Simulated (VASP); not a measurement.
A cell of ZnO (wurtzite) near equilibrium:

```
CELL_PARAMETERS angstrom
      1.64309    -2.84591     0.00000
      1.64309     2.84591     0.00000
      0.00000     0.00000     5.30697
ATOMIC_POSITIONS crystal
  Zn 0.66667 0.33333 0.50144
  Zn 0.33333 0.66667 0.00144
  O  0.66667 0.33333 0.88056
  O  0.33333 0.66667 0.38056
```

Method: PBE GGA, VASP's PBE PAW potentials (set 64) (plane waves; VASP).

| run | ΔE (meV/atom) | σxx | σyy | σzz | largest shear component, with its sign (GPa) |
|---|---|---|---|---|---|
| as it is | 0.0 | -0.06 | -0.06 | -0.19 | 0.00 |
| after one change | 1.4 | -0.22 | -0.12 | -0.21 | -1.20 |
Stress is in GPa, positive when the cell is compressed.

**Question.** Name the change that produced these shifts.
A) biaxial strain of +2.0 % in the xy plane
B) shear strain γ_xy = +3.0 % with the ions relaxed
C) uniaxial strain of +0.5 % along x
D) biaxial strain of +1.5 % in the yz plane

**Answer.** B, shear strain γ_xy = +3.0 % with the ions relaxed

The compound is ZnO in the wurtzite structure.
